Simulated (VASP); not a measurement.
# CuSb2O4 (I4/mmm) in VASP: single point with r2SCAN+U

Aim: the single point of CuSb2O4 with r2SCAN+U.

Everything below comes from runs of VASP 6.6.1. Logs are shortened: lines on timing, memory, paths and dates and some standing lists are left out, and cuts for length are marked.

## (1) The cell of the first run

Symmetry: I4/mmm, No. 139, tetragonal system. The conventional cell has a = 4.042 Å, b = 4.042 Å, c = 12.338 Å, α = 90.00°, β = 90.00°, γ = 90.00°. Cu (site symmetry 4/mmm) has 4 O at 2.02 Å within 2.7 Å. O (site symmetry mmm) has 2 Cu at 2.02 Å and 4 Sb at 2.72 Å and 4 O at 2.86 Å within 2.9 Å. Within 3.2 Å of O (site symmetry -4m2) lie 4 Sb at 2.39 Å and 6 O at 2.86 to 3.08 Å. Within 3.2 Å of Sb (site symmetry 4mm) lie 8 O at 2.39 to 2.72 Å.

## (2) Single point, r2SCAN+U, collinear spin

File POSCAR:

```
CuSb2O4
1.0
    0.0000000000      4.0416343300      0.0000000000
    4.0416343300      0.0000000000      0.0000000000
    2.0208176700      2.0208176700     -6.1691872700
Cu O Sb
1 4 2
Direct
    0.0000000000      0.0000000000      0.0000000000
    0.5000000000      0.0000000000      0.0000000000
    0.0000000000      0.5000000000      0.0000000000
    0.7500000000      0.2500000000      0.5000000000
    0.2500000000      0.7500000000      0.5000000000
    0.3529000000      0.3529000000      0.2942000000
    0.6471000000      0.6471000000      0.7058000000
```

File INCAR.step1:

```
PREC = Accurate ; ENCUT = 660
ISMEAR = -1 ; SIGMA = 0.0153
LREAL = F ; LASPH = T
NELM = 200 ; ISPIN = 2
MAGMOM = 1 0 0 0 0 0 0 ; LMAXMIX = 4
LDAU = T ; LDAUTYPE = 2
LDAUL = 2 1 -1 ; LDAUU = 4.52 5.28 0
LDAUJ = 0 0 0 ; ISYM = 0
NBANDS = 36 ; GGA = PE
ALGO = Normal ; EDIFF = 1E-5
LWAVE = T ; LCHARG = F
GGA_COMPAT = F ; KPAR = 4
```

File INCAR.step2:

```
PREC = Accurate ; ENCUT = 660
EDIFF = 1E-6 ; ISMEAR = -1
SIGMA = 0.0153 ; LREAL = F
LASPH = T ; NELM = 200
ALGO = Normal ; ISIF = 2
LWAVE = F ; LCHARG = F
ISPIN = 2 ; MAGMOM = 1 0 0 0 0 0 0
LORBIT = 11 ; LMAXMIX = 4
LDAU = T ; LDAUTYPE = 2
LDAUL = 2 1 -1 ; LDAUU = 4.52 5.28 0
LDAUJ = 0 0 0 ; LDAUPRINT = 1
METAGGA = R2SCAN ; LMIXTAU = T
ISYM = 0 ; NBANDS = 36
ISTART = 1 ; GGA_COMPAT = F
KPAR = 4
```

File KPOINTS:

```
regular mesh
0
Gamma
  5 5 5
```

Potentials or basis: VASP PAW PBE potentials, release 64 (Cu, O, Sb).

On the command line:

```
$ cat potpaw_PBE.64/Cu/POTCAR potpaw_PBE.64/O/POTCAR potpaw_PBE.64/Sb/POTCAR > POTCAR
$ cp INCAR.step1 INCAR
$ mpirun -np 4 vasp_std > vasp.out
$ cp INCAR.step2 INCAR
$ mpirun -np 4 vasp_std > vasp.out
```

OUTCAR:

```text
PREC = Accurate
   ENCUT = 660
   EDIFF = 1E-6
   ISMEAR = -1
   LREAL = F
   LASPH = T
   NELM = 200
   ISIF = 2
   ISPIN = 2
   LORBIT = 11
   METAGGA = R2SCAN
   ISYM = 0
   ISTART = 1

 ion  position               nearest neighbor table
   1  0.000  0.000  0.000-   2 2.02   3 2.02   3 2.02   2 2.02
   2  0.500  0.000  0.000-   1 2.02   1 2.02   6 2.72   7 2.72   6 2.72   7 2.72
   3  0.000  0.500  0.000-   1 2.02   1 2.02   7 2.72   6 2.72   6 2.72   7 2.72
   4  0.750  0.250  0.500-   6 2.39   7 2.39   7 2.39   6 2.39
   5  0.250  0.750  0.500-   6 2.39   7 2.39   7 2.39   6 2.39
   6  0.353  0.353  0.294-   5 2.39   4 2.39   4 2.39   5 2.39   3 2.72   2 2.72   2 2.72   3 2.72
                             7 3.63
   7  0.647  0.647  0.706-   5 2.39   4 2.39   4 2.39   5 2.39   2 2.72   3 2.72   2 2.72   3 2.72
                             6 3.63

IMPORTANT INFORMATION: All symmetrisations will be switched off!
NOSYMM: (Re-)initialisation of all symmetry stuff for point group C_1.

----------------------------------------------------------------------------------------

                                     Primitive cell

  volume of cell :     100.7725

  direct lattice vectors                    reciprocal lattice vectors
     0.000000000  4.041634330  0.000000000     0.000000000  0.247424660  0.081047973
     4.041634330  0.000000000  0.000000000     0.247424660  0.000000000  0.081047973
     2.020817670  2.020817670 -6.169187270     0.000000000  0.000000000 -0.162095906

  length of vectors
     4.041634330  4.041634330  6.798991078     0.260360781  0.260360781  0.162095906

  position of ions in fractional coordinates (direct lattice)
     0.000000000  0.000000000  0.000000000
     0.500000000  0.000000000  0.000000000
     0.000000000  0.500000000  0.000000000
     0.750000000  0.250000000  0.500000000
     0.250000000  0.750000000  0.500000000
     0.352900000  0.352900000  0.294200000
     0.647100000  0.647100000  0.705800000

  ion indices of the primitive-cell ions
   primitive index   ion index
                 1           1
                 2           2
                 3           3
                 4           4
                 5           5
                 6           6
                 7           7

----------------------------------------------------------------------------------------

 KPOINTS: regular mesh

Automatic generation of k-mesh.
 Grid dimensions read from file:
 generate k-points for:    5    5    5

 Generating k-lattice:

  Cartesian coordinates                     Fractional coordinates (reciprocal lattice)
     0.000000000  0.049484932  0.016209595     0.200000000  0.000000000 -0.000000000
     0.049484932  0.000000000  0.016209595     0.000000000  0.200000000 -0.000000000
     0.000000000  0.000000000 -0.032419181     0.000000000  0.000000000  0.200000000

  Length of vectors
     0.052072156  0.052072156  0.032419181

  Shift w.r.t. Gamma in fractional coordinates (k-lattice)
     0.000000000  0.000000000  0.000000000

 Subroutine IBZKPT returns following result:
 ===========================================

 Found     63 irreducible k-points:

 Following reciprocal coordinates:
            Coordinates               Weight
  0.000000  0.000000  0.000000      1.000000
  0.200000  0.000000  0.000000      2.000000
  0.000000 -0.200000 -0.200000      2.000000
 -0.200000  0.000000 -0.200000      2.000000
  0.000000  0.200000  0.000000      2.000000
  0.400000  0.000000  0.000000      2.000000
[... 16 lines left out ...]
  0.200000  0.400000  0.400000      2.000000
  0.400000 -0.200000  0.200000      2.000000
 [... further k-points ...]
   k-points           NKPTS =     63   k-points in BZ     NKDIM =     63   number of bands    NBANDS=     36
   number of dos      NEDOS =    301   number of ions     NIONS =      7
   total plane-waves  NPLWV =  77760
   dimension x,y,z NGX =    36 NGY =   36 NGZ =   60
   dimension x,y,z NGXF=    72 NGYF=   72 NGZF=  120
   ions per type =               1   4   2
[... 35 lines left out ...]
  Thomas-Fermi vector in A             =   2.385264
   LORBIT       =     11    0 simple, 1 ext, 2 COOP (PROOUT), +10 PAW based schemes
 LDA+U is selected, type is set to LDAUTYPE =  2
   angular momentum for each species LDAUL =     2    1   -1
   U (eV)           for each species LDAUU =   4.5  5.3  0.0
   J (eV)           for each species LDAUJ =   0.0  0.0  0.0
   METAGGA = R2SCAN    functional components
   LHFCALC =     F    Hartree Fock is set to
   AEXX    =    0.0000 exact exchange contribution
   IVDW    =     0    specifies the selected vdW correction
   LEPSILON=     F    determine dielectric tensor
   LRPA    =     F    only Hartree local field effects (RPA)
 spin polarized calculation
  energy-cutoff  :      660.00
  volume of cell :      100.77
 maximum number of plane-waves:      3897
 NGX is ok and might be reduce to    36
   NGX = 17   NGY = 17   NGZ = 29

atom =   1  type =  1  l = 2

 onsite density matrix

spin component  1

  0.9819  0.0000  0.0000  0.0000 -0.0000
  0.0000  0.9748  0.0000  0.0000 -0.0000
  0.0000  0.0000  0.9582  0.0000 -0.0000
  0.0000  0.0000  0.0000  0.9748  0.0000
 -0.0000 -0.0000 -0.0000  0.0000  1.0187

spin component  2

  0.9819  0.0000 -0.0000  0.0000 -0.0000
  0.0000  0.9730  0.0000 -0.0000  0.0004
 -0.0000  0.0000  0.9495  0.0000  0.0001
  0.0000 -0.0000  0.0000  0.9730 -0.0004
 -0.0000  0.0004  0.0001 -0.0004  0.3066

 occupancies and eigenvectors

  o =  0.3066  v =  0.0000  0.0000  0.0000  0.0000  0.0000 -0.0000  0.0006  0.0001 -0.0006 -1.0000      0.0000  0.0000  0.0000  0.0000  0.0000  0.0000  0.0000  0.0000  0.0000  0.0000
  o =  0.9495  v =  0.0000  0.0000  0.0000  0.0000  0.0000  0.0000 -0.0003  1.0000 -0.0003  0.0001      0.0000  0.0000  0.0000  0.0000  0.0000  0.0000  0.0000  0.0000  0.0000  0.0000
  o =  0.9582  v = -0.0000 -0.0004  1.0000 -0.0004  0.0000  0.0000  0.0000  0.0000  0.0000  0.0000      0.0000  0.0000  0.0000  0.0000  0.0000  0.0000  0.0000  0.0000  0.0000  0.0000
  o =  0.9730  v =  0.0000  0.0000  0.0000  0.0000  0.0000  0.0004 -0.9262 -0.0004 -0.3771 -0.0003      0.0000  0.0000  0.0000  0.0000  0.0000  0.0000  0.0000  0.0000  0.0000  0.0000
  o =  0.9730  v =  0.0000  0.0000  0.0000  0.0000  0.0000 -0.0002 -0.3771  0.0002  0.9262 -0.0008      0.0000  0.0000  0.0000  0.0000  0.0000  0.0000  0.0000  0.0000  0.0000  0.0000
  o =  0.9748  v = -0.0001  0.9401  0.0002 -0.3409  0.0000  0.0000  0.0000  0.0000  0.0000  0.0000      0.0000  0.0000  0.0000  0.0000  0.0000  0.0000  0.0000  0.0000  0.0000  0.0000
  o =  0.9748  v =  0.0002 -0.3409 -0.0005 -0.9401  0.0000  0.0000  0.0000  0.0000  0.0000  0.0000      0.0000  0.0000  0.0000  0.0000  0.0000  0.0000  0.0000  0.0000  0.0000  0.0000
  o =  0.9819  v =  0.0000  0.0000  0.0000  0.0000  0.0000 -1.0000 -0.0003  0.0000 -0.0003  0.0000      0.0000  0.0000  0.0000  0.0000  0.0000  0.0000  0.0000  0.0000  0.0000  0.0000
  o =  0.9819  v = -1.0000 -0.0002 -0.0000 -0.0002 -0.0000  0.0000  0.0000  0.0000  0.0000  0.0000      0.0000  0.0000  0.0000  0.0000  0.0000  0.0000  0.0000  0.0000  0.0000  0.0000
  o =  1.0187  v =  0.0000  0.0000  0.0000 -0.0000 -1.0000  0.0000  0.0000  0.0000  0.0000  0.0000      0.0000  0.0000  0.0000  0.0000  0.0000  0.0000  0.0000  0.0000  0.0000  0.0000

 number of electron      45.0000005 magnetization       0.9995770

 Free energy of the ion-electron system (eV)
  ---------------------------------------------------
  ext. energy  EPLUGINS =         0.00000000
  ---------------------------------------------------
  free energy    TOTEN  =       -75.00812663 eV

  energy without entropy =      -75.00812522  energy(sigma->0) =      -75.00812592

 E-fermi :   5.5193     XC(G=0): -11.0398

 val. band max:        5.3662148777   @ k =  -0.4000   0.4000  -0.4000
 cond. band min:       5.6589369297   @ k =   0.0000   0.0000   0.4000
 fundamental gap:      0.2927220520
 Fermi energy:         5.5192577662

 spin component 1

 k-point     1 :       0.0000    0.0000    0.0000
  band No.  band energies     occupation
      1     -13.9142      1.00000
      2     -13.0872      1.00000
      3     -12.2136      1.00000
      4     -12.2098      1.00000
      5      -3.9143      1.00000
      6      -1.2188      1.00000
[... 1769 lines left out ...]
     33      16.8048      0.00000
     34      17.7875      0.00000

 [... further k-points ...]

 [bands above 34 left out]

------------------------ aborting loop because EDIFF is reached ----------------------------------------

  FORCE on cell =-STRESS in cart. coord.  units (eV):
  Direction    XX          YY          ZZ          XY          YZ          ZX
  --------------------------------------------------------------------------------------
  -------------------------------------------------------------------------------------
  Total      -11.4531642    -11.4530611     -6.9805086      0.0004194      0.0074293      0.0074209
  in kB     -182.0933477   -182.0917086   -110.9827952      0.0066681      0.1181178      0.1179842
  external PRESSURE =    -158.3892838 kB  Pullay stress =       0.0000000 kB

 VOLUME and BASIS-vectors are now :
 -----------------------------------------------------------------------------
  energy-cutoff  :      660.00
  volume of cell :      100.77
      direct lattice vectors                 reciprocal lattice vectors
     0.000000000  4.041634330  0.000000000     0.000000000  0.247424660  0.081047973
     4.041634330  0.000000000  0.000000000     0.247424660  0.000000000  0.081047973
     2.020817670  2.020817670 -6.169187270     0.000000000  0.000000000 -0.162095906

 POSITION                                       TOTAL-FORCE (eV/Angst)
 -----------------------------------------------------------------------------------
      0.00000      0.00000      0.00000        -0.000675      0.000001     -0.000002
      0.00000      2.02082      0.00000        -0.000028     -0.000000      0.000000
      2.02082      0.00000      0.00000         0.000686     -0.000000      0.000001
      2.02082      4.04163     -3.08459         0.000004     -0.000006     -0.000004
      4.04163      2.02082     -3.08459        -0.000007      0.000006      0.000004
      2.02082      2.02082     -1.81497        -0.000048     -0.000058     -1.019908
      4.04163      4.04163     -4.35421         0.000068      0.000058      1.019908
 -----------------------------------------------------------------------------------
    total drift:                               -0.000002      0.000001     -0.000002

  FREE ENERGIE OF THE ION-ELECTRON SYSTEM (eV)
  ---------------------------------------------------
  free  energy   TOTEN  =       -75.0081266298 eV

  energy  without entropy=      -75.0081252156  energy(sigma->0) =      -75.00812592

 total charge

# of ion       s       p       d       tot
------------------------------------------
    1        0.338   0.330   9.074   9.742
    2        1.565   3.401   0.000   4.966
    3        1.565   3.401   0.000   4.966
    4        1.575   3.391   0.000   4.966
    5        1.575   3.391   0.000   4.966
    6        1.374   0.607   0.065   2.046
    7        1.374   0.607   0.065   2.046
--------------------------------------------------
tot          9.364  15.128   9.205  33.696

 magnetization (x)

# of ion       s       p       d       tot
------------------------------------------
    1       -0.003   0.004   0.725   0.727
    2        0.010   0.154   0.000   0.165
    3        0.010   0.154   0.000   0.165
    4       -0.001  -0.008   0.000  -0.009
    5       -0.001  -0.008   0.000  -0.009
    6       -0.001  -0.004  -0.001  -0.006
    7       -0.001  -0.004  -0.001  -0.006
--------------------------------------------------
tot          0.015   0.288   0.723   1.026
```

Wall time 6.4 min (4 MPI ranks of Intel Xeon 6975P-C (Granite Rapids), shared host); peak memory 0.7 GiB.

What came out:

- Free energy: -75.0081 eV
- Pressure: -15.8 GPa
- Largest force: 1.020 eV/Å
- Band gap on the k mesh: 0.29 eV (least direct gap 0.94 eV)
- Net moment: 1.00 μB per cell
- Site moments: Cu +0.73; O +0.17, -0.01 (each value once); Sb -0.01 μB
- Valence electrons inside the program's atomic spheres: Cu 9.74; O 4.97; Sb 2.05

Forces in eV/Å, atoms in the order of the input:
```
Cu  -0.001  0.000  0.000
O    0.000  0.000  0.000
O    0.001  0.000  0.000
O    0.000  0.000  0.000
O    0.000  0.000  0.000
Sb   0.000  0.000 -1.020
Sb   0.000  0.000  1.020
```

Stress tensor (GPa, compression positive):
```
-18.21   0.00   0.01
  0.00 -18.21   0.01
  0.01   0.01 -11.10
```

Levels at points of the mesh, in eV from the valence-band top:
Spin up:
| k point | band 19 | band 20 | band 21 | band 22 | band 23 | band 24 | band 25 | band 26 | band 27 | band 28 |
| --- | --- | --- | --- | --- | --- | --- | --- | --- | --- | --- |
| (0.00, 0.00, 0.00) | -2.41 | -2.03 | -1.67 | -1.67 | -0.65 | 1.54 | 3.70 | 4.03 | 4.10 | 4.10 |
Spin down:
```
           k point  band 19  band 20  band 21  band 22  band 23  band 24  band 25  band 26
(0.00, 0.00, 0.00)    -1.78    -1.13    -1.13    -0.65     0.29     1.55     3.79     4.13
```

Eigenvalues of the final occupation matrices:
```tsv
site	spin	trace	eigenvalues
site 1 d	1	4.91	0.96 0.97 0.97 0.98 1.02
site 1 d	2	4.18	0.31 0.95 0.97 0.97 0.98
```

Caveat: the cell stands under tension; the PAW data sets were made with another functional, which shifts forces and pressure a little; spin-orbit coupling is left out, which moves the levels of the heavy elements; an odd mesh through Γ misses points on the zone boundary, where band edges can lie; a cell with one magnetic atom can't hold antiferromagnetic order, which such compounds often take.
